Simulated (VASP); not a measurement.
Output of a VASP run:

### OUTCAR
```
 ion  position               nearest neighbor table
   1  0.500  0.000  0.000-  29 1.55  44 1.55  60 1.55   2 1.61
   2  0.631  0.128  0.129-  17 1.48   3 1.52   5 1.53   1 1.61
   3  0.744  0.256  0.002-  46 1.51   4 1.52   2 1.52  25 1.60
   4  0.876  0.369  0.123-   3 1.52  30 1.53  18 1.54  26 1.56
   5  0.752  0.999  0.251-   6 1.53   2 1.53  14 1.54  35 1.55
   6  0.878  0.126  0.369-  30 1.50   5 1.53  36 1.57  22 1.60
   7  0.000  0.000  0.000-   8 1.55  14 1.55  25 1.55  62 1.55
   8  0.125  0.125  0.125-   7 1.55   9 1.55  15 1.55  30 1.55
   9  0.250  0.250  0.000-   8 1.55  44 1.55  56 1.55  10 1.56
  10  0.378  0.370  0.129-  17 1.53   9 1.56  32 1.56  11 1.57
  11  0.493  0.500  0.995-  58 1.50  12 1.54  46 1.56  10 1.57
  12  0.622  0.619  0.121-  18 1.54  11 1.54  34 1.55  13 1.57
  13  0.750  0.750  0.000-  14 1.55  48 1.55  60 1.55  12 1.57
  14  0.875  0.875  0.125-   5 1.54   7 1.55  13 1.55  49 1.55
  15  0.250  0.000  0.250-   8 1.55  29 1.55  50 1.55  16 1.55
  16  0.375  0.124  0.378-  20 1.50  15 1.55  17 1.57  38 1.58
  17  0.505  0.243  0.247-   2 1.48  10 1.53  16 1.57
  18  0.754  0.499  0.243-   4 1.54  12 1.54  19 1.55
  19  0.874  0.623  0.376-  51 1.54  41 1.54  18 1.55  49 1.57
  20  0.498  0.007  0.501-  16 1.50  21 1.50  54 1.56  35 1.59
  21  0.620  0.125  0.623-  22 1.49  20 1.50  45 1.51  24 1.58
  22  0.743  0.244  0.504-  21 1.49  23 1.57   6 1.60
  23  0.874  0.371  0.627-  55 1.53  47 1.55  22 1.57  51 1.58
  24  0.750  0.000  0.750-  25 1.55  42 1.55  60 1.55  21 1.58
  25  0.875  0.125  0.875-   7 1.55  24 1.55  55 1.55   3 1.60
  26  0.000  0.500  0.000-  27 1.55  48 1.55  56 1.55   4 1.56
  27  0.125  0.625  0.125-  32 1.54  28 1.55  26 1.55  49 1.55
  28  0.250  0.750  0.000-  27 1.55  29 1.55  58 1.55  62 1.55
  29  0.375  0.875  0.125-   1 1.55  15 1.55  28 1.55  34 1.56
  30  0.000  0.250  0.250-   6 1.50   4 1.53   8 1.55  31 1.55
  31  0.125  0.375  0.375-  30 1.55  51 1.55  38 1.55  32 1.59
  32  0.253  0.504  0.248-  27 1.54  10 1.56  33 1.57  31 1.59  63 2.49
  33  0.379  0.630  0.376-  63 1.51  34 1.52  53 1.54  32 1.57
  34  0.502  0.747  0.248-  33 1.52  12 1.55  35 1.56  29 1.56  63 2.49
  35  0.625  0.875  0.375-   5 1.55  34 1.56  41 1.59  20 1.59
  36  0.000  0.000  0.500-  37 1.55  42 1.55  50 1.55   6 1.57
  37  0.125  0.125  0.625-  38 1.51  36 1.55  43 1.55  55 1.55
  38  0.246  0.250  0.505-  37 1.51  39 1.52  31 1.55  16 1.58
  39  0.376  0.371  0.623-  45 1.52  38 1.52  63 1.57  57 1.58
  40  0.629  0.622  0.619-  41 1.53  63 1.54  47 1.55  59 1.60
  41  0.756  0.750  0.503-  42 1.51  40 1.53  19 1.54  35 1.59
  42  0.875  0.875  0.625-  41 1.51  36 1.55  24 1.55  61 1.55
  43  0.250  0.000  0.750-  37 1.55  44 1.55  54 1.55  62 1.55
  44  0.375  0.125  0.875-   1 1.55   9 1.55  43 1.55  45 1.61
  45  0.506  0.255  0.746-  21 1.51  46 1.52  39 1.52  44 1.61
  46  0.625  0.375  0.875-  47 1.49   3 1.51  45 1.52  11 1.56
  47  0.744  0.493  0.750-  46 1.49  40 1.55  23 1.55  48 1.60
  48  0.875  0.625  0.875-  13 1.55  26 1.55  61 1.55  47 1.60
  49  0.000  0.750  0.250-  14 1.55  27 1.55  50 1.55  19 1.57
  50  0.125  0.875  0.375-  15 1.55  36 1.55  49 1.55  53 1.55
  51  0.000  0.500  0.500-  19 1.54  31 1.55  52 1.55  23 1.58
  52  0.125  0.625  0.625-  51 1.55  53 1.55  57 1.55  61 1.55
  53  0.250  0.750  0.500-  33 1.54  50 1.55  52 1.55  54 1.55
  54  0.375  0.875  0.625-  43 1.55  53 1.55  59 1.55  20 1.56
  55  0.000  0.250  0.750-  23 1.53  25 1.55  37 1.55  56 1.55
  56  0.125  0.375  0.875-   9 1.55  26 1.55  55 1.55  57 1.55
  57  0.250  0.500  0.750-  52 1.55  56 1.55  58 1.55  39 1.58
  58  0.375  0.625  0.875-  11 1.50  28 1.55  57 1.55  59 1.55
  59  0.500  0.750  0.750-  54 1.55  58 1.55  60 1.55  40 1.60
  60  0.625  0.875  0.875-   1 1.55  13 1.55  24 1.55  59 1.55
  61  0.000  0.750  0.750-  42 1.55  48 1.55  52 1.55  62 1.55
  62  0.125  0.875  0.875-   7 1.55  28 1.55  43 1.55  61 1.55
  63  0.497  0.503  0.497-  33 1.51  40 1.54  39 1.57  32 2.49  34 2.49
 Subroutine IBZKPT returns following result:
 Found      1 irreducible k-points:

 Following reciprocal coordinates:
            Coordinates               Weight
  0.000000  0.000000  0.000000      1.000000
   k-points           NKPTS =      1   k-points in BZ     NKDIM =      1   number of bands    NBANDS=    160
   number of dos      NEDOS =    301   number of ions     NIONS =     63
   total plane-waves  NPLWV =  46656
   dimension x,y,z NGX =    36 NGY =   36 NGZ =   36
   dimension x,y,z NGXF=    72 NGYF=   72 NGZF=   72
   ions per type =              62   1
   PREC   = normal    normal or accurate (medium, high low for compatibility)
   ISTART =      0    job   : 0-new  1-cont  2-samecut
   ICHARG =      2    charge: 1-file 2-atom 10-const
   ISPIN  =      2    spin polarized calculation?
...
```

### OSZICAR
```
...
RMM:   6    -0.531117873431E+03    0.31581E-04   -0.55342E-05   523   0.156E-02    0.944E-03
RMM:   7    -0.531117874840E+03   -0.14088E-05   -0.10572E-05   393   0.751E-03
  41 F= -.53111787E+03 E0= -.53110460E+03  d E =-.797251E-02  mag=     2.0000
       N       E                     dE             d eps       ncg     rms          rms(c)
DAV:   1    -0.531119152328E+03   -0.12789E-02   -0.38910E-02   672   0.561E-01    0.632E-02
RMM:   2    -0.531119177532E+03   -0.25204E-04   -0.76026E-04   640   0.738E-02    0.284E-02
RMM:   3    -0.531119201391E+03   -0.23859E-04   -0.15292E-04   649   0.291E-02    0.428E-02
RMM:   4    -0.531119189006E+03    0.12385E-04   -0.31788E-05   430   0.124E-02    0.150E-02
RMM:   5    -0.531119190887E+03   -0.18808E-05   -0.24994E-05   416   0.981E-03
  42 F= -.53111919E+03 E0= -.53110572E+03  d E =-.131605E-02  mag=     2.0000
       N       E                     dE             d eps       ncg     rms          rms(c)
DAV:   1    -0.531120695963E+03   -0.15070E-02   -0.34960E-01   640   0.168E+00    0.197E-01
RMM:   2    -0.531120876336E+03   -0.18037E-03   -0.70758E-03   640   0.223E-01    0.876E-02
RMM:   3    -0.531121111826E+03   -0.23549E-03   -0.12981E-03   648   0.875E-02    0.127E-01
RMM:   4    -0.531121000330E+03    0.11150E-03   -0.30806E-04   648   0.377E-02    0.449E-02
RMM:   5    -0.531121018015E+03   -0.17685E-04   -0.20818E-04   642   0.295E-02    0.640E-02
RMM:   6    -0.531120985849E+03    0.32166E-04   -0.43529E-05   485   0.148E-02    0.101E-02
RMM:   7    -0.531120986979E+03   -0.11300E-05   -0.67340E-06   387   0.634E-03
  43 F= -.53112099E+03 E0= -.53110731E+03  d E =-.311214E-02  mag=     2.0000
       N       E                     dE             d eps       ncg     rms          rms(c)
DAV:   1    -0.531121742666E+03   -0.75682E-03   -0.52984E-02   704   0.655E-01    0.969E-02
RMM:   2    -0.531121734674E+03    0.79927E-05   -0.12466E-03   640   0.878E-02    0.395E-02
RMM:   3    -0.531121799587E+03   -0.64914E-04   -0.25961E-04   647   0.371E-02    0.681E-02
RMM:   4    -0.531121765637E+03    0.33950E-04   -0.69447E-05   540   0.170E-02    0.187E-02
RMM:   5    -0.531121768701E+03   -0.30633E-05   -0.36674E-05   457   0.126E-02
  44 F= -.53112177E+03 E0= -.53110791E+03  d E =-.781722E-03  mag=     2.0000
       N       E                     dE             d eps       ncg     rms          rms(c)
DAV:   1    -0.531122055886E+03   -0.29025E-03   -0.94146E-02   640   0.873E-01    0.132E-01
RMM:   2    -0.531122031157E+03    0.24729E-04   -0.22984E-03   640   0.118E-01    0.545E-02
RMM:   3    -0.531122149714E+03   -0.11856E-03   -0.44547E-04   647   0.497E-02    0.892E-02
RMM:   4    -0.531122091187E+03    0.58527E-04   -0.12847E-04   618   0.229E-02    0.261E-02
RMM:   5    -0.531122096626E+03   -0.54393E-05   -0.61730E-05   560   0.168E-02
  45 F= -.53112210E+03 E0= -.53110811E+03  d E =-.110965E-02  mag=     2.0000
       N       E                     dE             d eps       ncg     rms          rms(c)
DAV:   1    -0.531122408000E+03   -0.31681E-03   -0.52297E-02   704   0.648E-01    0.157E-01
RMM:   2    -0.531122290616E+03    0.11738E-03   -0.24768E-03   640   0.110E-01    0.603E-02
RMM:   3    -0.531122465558E+03   -0.17494E-03   -0.45279E-04   644   0.491E-02    0.107E-01
RMM:   4    -0.531122376379E+03    0.89179E-04   -0.16861E-04   615   0.248E-02    0.279E-02
RMM:   5    -0.531122384890E+03   -0.85113E-05   -0.58149E-05   534   0.165E-02
  46 F= -.53112238E+03 E0= -.53110831E+03  d E =-.288264E-03  mag=     2.0000
```

**OUTCAR**
```
------------------------ aborting loop because EDIFF is reached ----------------------------------------
  FORCE on cell =-STRESS in cart. coord.  units (eV):
  Direction    XX          YY          ZZ          XY          YZ          ZX
  --------------------------------------------------------------------------------------
  Total       42.9888829     42.8752059     42.7666386     13.1469299    -12.9499947     13.0798060
  in kB      188.7019953    188.2030038    187.7264421     57.7091502    -56.8446927     57.4145065
  external PRESSURE =     188.2104804 kB  Pullay stress =       0.0000000 kB
  volume of cell :      365.00
      direct lattice vectors                 reciprocal lattice vectors
     7.146555159  0.000000000  0.000000000     0.139927556  0.000000000  0.000000000
     0.000000000  7.146555159  0.000000000     0.000000000  0.139927556  0.000000000
     0.000000000  0.000000000  7.146555159     0.000000000  0.000000000  0.139927556
 POSITION                                       TOTAL-FORCE (eV/Angst)
 -----------------------------------------------------------------------------------
      3.55263      0.00139      0.00199        -0.008421     -0.000218     -0.001767
      4.43272      0.92638      0.92686         0.003277     -0.005243     -0.002127
      5.33738      1.80762      0.03457         0.006405     -0.003212     -0.013651
      6.21897      2.71213      0.92689         0.007591     -0.000031     -0.006382
      5.33781      0.03353      1.80773        -0.005941      0.005730      0.002734
      6.21913      0.92627      2.71244         0.003825     -0.004049     -0.000206
      7.10509      0.03995      0.04061         0.000308     -0.000898     -0.007346
      0.84733      0.90506      0.90534        -0.004694     -0.002947      0.006048
      1.75223      1.78403      7.13291        -0.001181     -0.000455     -0.004284
      2.62779      2.67053      0.86421         0.006231      0.001730      0.005186
      3.57252      3.57234      7.14284         0.002331      0.000565     -0.008529
      4.47438      4.51647      0.86489         0.001830      0.004787     -0.003050
      5.36130      5.39266      7.13326        -0.005283      0.004834     -0.008198
      6.23975      6.29762      0.90555         0.004864      0.006548      0.004795
      1.75178      7.13223      1.78452         0.003198     -0.000931     -0.003682
      2.62737      0.86337      2.67064         0.010565      0.008828      0.008770
      3.43835      1.75592      1.75682         0.004769     -0.007211     -0.004230
      5.39083      3.70665      1.75638        -0.011500     -0.003336      0.002095
      6.28183      4.51742      2.67087        -0.004131     -0.004915      0.005444
      3.57211      7.14192      3.57258         0.010904     -0.000029      0.004502
      4.47413      0.86461      4.51642         0.007274     -0.008120      0.012831
      5.39112      1.75532      3.70699        -0.016342      0.003057     -0.012168
      6.28146      2.67097      4.51704        -0.000763     -0.003116      0.006847
      5.36129      7.13289      5.39318        -0.006965     -0.007882      0.007203
      6.23955      0.90544      6.29832         0.002322     -0.002159     -0.000610
      7.14426      3.59296      0.00193        -0.006278      0.002086     -0.001300
      0.86841      4.47920      0.87020        -0.007101     -0.006224      0.001613
      1.78791      5.35767      7.11213        -0.005188      0.000511     -0.000775
      2.66613      6.27654      0.87044         0.005767      0.010826     -0.000474
      7.11188      1.80714      1.80753        -0.008130      0.006832      0.005174
      0.87769      2.69047      2.69081        -0.004516     -0.002595      0.001136
      1.74583      3.59216      1.74628         0.003488     -0.000044      0.000203
      2.63604      4.50819      2.55625         0.023878     -0.012828      0.011527
      3.55321      5.39865      1.74681        -0.002445      0.003483     -0.005577
      4.45476      6.26721      2.69110         0.001604      0.008998     -0.000523
      7.14409      0.00147      3.59402        -0.002243     -0.003438     -0.007748
      0.86810      0.86981      4.47967        -0.001109     -0.000369      0.001077
      1.74548      1.74538      3.59265         0.007998      0.013060      0.000642
      2.63666      2.55613      4.50732         0.013742      0.005033      0.003550
      4.58920      4.50718      4.50698        -0.004149      0.003308      0.008457
      5.40001      5.39962      3.59296        -0.011297     -0.007598     -0.005707
      6.27532      6.27720      4.47955         0.000249      0.001269      0.002787
      1.78772      7.11164      5.35880        -0.001723     -0.010534     -0.012932
      2.66632      0.87018      6.27698         0.004981     -0.003740      0.008459
      3.55320      1.74643      5.39876        -0.004017     -0.006368      0.006466
      4.45472      2.69084      6.26749        -0.001391     -0.004316      0.009837
      5.39953      3.59248      5.39946         0.001320     -0.005568     -0.001884
      6.27524      4.47887      6.27737         0.000917     -0.000496      0.004403
      0.01290      5.39340      1.78424         0.001421     -0.000330      0.003522
      0.88307      6.26197      2.67020         0.005846     -0.004767      0.005108
      0.00380      3.57294      3.57278        -0.005929     -0.007209      0.006096
      0.91593      4.45577      4.45642         0.001663     -0.001859     -0.001714
      1.80846      5.33661      3.55160        -0.006345      0.007559      0.000149
      2.68981      6.22914      4.45637        -0.001810      0.002695     -0.005166
      0.01259      1.78368      5.39367         0.006743      0.010302      0.001582
      0.88352      2.66965      6.26218        -0.003496      0.010285     -0.001796
...
```
(Selected blocks of OUTCAR.)

### POSCAR
```
C62Ge
1
    7.1465551589    -0.0000000000    -0.0000000000
   -0.0000000000     7.1465551589     0.0000000000
    0.0000000000     0.0000000000     7.1465551589
C Ge
62 1
Direct
  0.5000000000   0.0000000000   0.0000000000
  0.6313870000   0.1283170000   0.1294320000
  0.7444080000   0.2560060000   0.0015290000
  0.8763530000   0.3692780000   0.1228300000
  0.7522810000  -0.0008170000   0.2507220000
  0.8778560000   0.1262530000   0.3686910000
  0.0000000000   0.0000000000   0.0000000000
  0.1250000000   0.1250000000   0.1250000000
  0.2500000000   0.2500000000   0.0000000000
  0.3779350000   0.3702430000   0.1293560000
  0.4934840000   0.5004890000  -0.0046750000
  0.6223140000   0.6186230000   0.1213360000
  0.7500000000   0.7500000000   0.0000000000
  0.8750000000   0.8750000000   0.1250000000
  0.2500000000   0.0000000000   0.2500000000
  0.3750160000   0.1235710000   0.3781950000
  0.5050930000   0.2433580000   0.2470570000
  0.7540520000   0.4993990000   0.2430880000
  0.8738690000   0.6226270000   0.3764600000
  0.4975420000   0.0067460000   0.5012370000
  0.6198290000   0.1252940000   0.6230090000
  0.7432020000   0.2443430000   0.5039840000
  0.8739770000   0.3707660000   0.6267400000
  0.7500000000   0.0000000000   0.7500000000
  0.8750000000   0.1250000000   0.8750000000
  0.0000000000   0.5000000000   0.0000000000
  0.1250000000   0.6250000000   0.1250000000
  0.2500000000   0.7500000000   0.0000000000
  0.3750000000   0.8750000000   0.1250000000
  0.0000000000   0.2500000000   0.2500000000
  0.1250000000   0.3750000000   0.3750000000
  0.2532990000   0.5044180000   0.2482460000
  0.3792740000   0.6303220000   0.3762180000
  0.5021850000   0.7470620000   0.2484350000
  0.6250000000   0.8750000000   0.3750000000
  0.0000000000   0.0000000000   0.5000000000
  0.1250000000   0.1250000000   0.6250000000
  0.2461130000   0.2504430000   0.5046340000
  0.3764610000   0.3705900000   0.6233360000
  0.6286640000   0.6218750000   0.6186240000
  0.7562030000   0.7502280000   0.5033810000
  0.8750000000   0.8750000000   0.6250000000
  0.2500000000   0.0000000000   0.7500000000
  0.3750000000   0.1250000000   0.8750000000
  0.5063370000   0.2551430000   0.7458790000
  0.6250000000   0.3750000000   0.8750000000
  0.7436080000   0.4930870000   0.7501170000
  0.8750000000   0.6250000000   0.8750000000
  0.0000000000   0.7500000000   0.2500000000
  0.1250000000   0.8750000000   0.3750000000
  0.0000000000   0.5000000000   0.5000000000
  0.1250000000   0.6250000000   0.6250000000
  0.2500000000   0.7500000000   0.5000000000
  0.3750000000   0.8750000000   0.6250000000
  0.0000000000   0.2500000000   0.7500000000
  0.1250000000   0.3750000000   0.8750000000
  0.2500000000   0.5000000000   0.7500000000
  0.3750000000   0.6250000000   0.8750000000
  0.5000000000   0.7500000000   0.7500000000
  0.6250000000   0.8750000000   0.8750000000
  0.0000000000   0.7500000000   0.7500000000
  0.1250000000   0.8750000000   0.8750000000
  0.4969650000   0.5028500000   0.4965490000
```

**Question.** Write an INCAR and KPOINTS that could have produced this output.

**Answer.** This is not unique; one that fits is the input of the run itself, PBE GGA, plane waves, VASP's PBE PAW potentials (set 64).

### KPOINTS
```
Automatic mesh
0
Gamma
1 1 1
0 0 0
```

### INCAR
```
SYSTEM = C62Ge
PREC = Normal
ENCUT = 400
EDIFF = 1E-5
NELM = 100
ALGO = Fast
LREAL = Auto
LASPH = .TRUE.
ISMEAR = 0
SIGMA = 0.05
GGA = PE
LMAXMIX = 4
LWAVE = .TRUE.
LCHARG = .FALSE.
NELMIN = 4
ISYM = 0
NELECT = 254.0
ISPIN = 2
NUPDOWN = 2
MAGMOM = 63*0.0317
LORBIT = 10
IBRION = 2
ISIF = 2
NSW = 70
EDIFFG = -0.03
```

POTCAR, in this order: C Ge (PBE.64 set). Program: vasp_gam.

At this cut-off the stress carries a Pulay error, which pulls relaxed volumes low. The cell is charged, with a uniform compensating background. The supercell is sampled at Γ alone, which is coarse: total energies, pressure and levels can be off, energies of defects by several tenths of an eV.

The cell is a supercell with a defect, built from C (diamond): Ge_C-vac_C, charge -2.
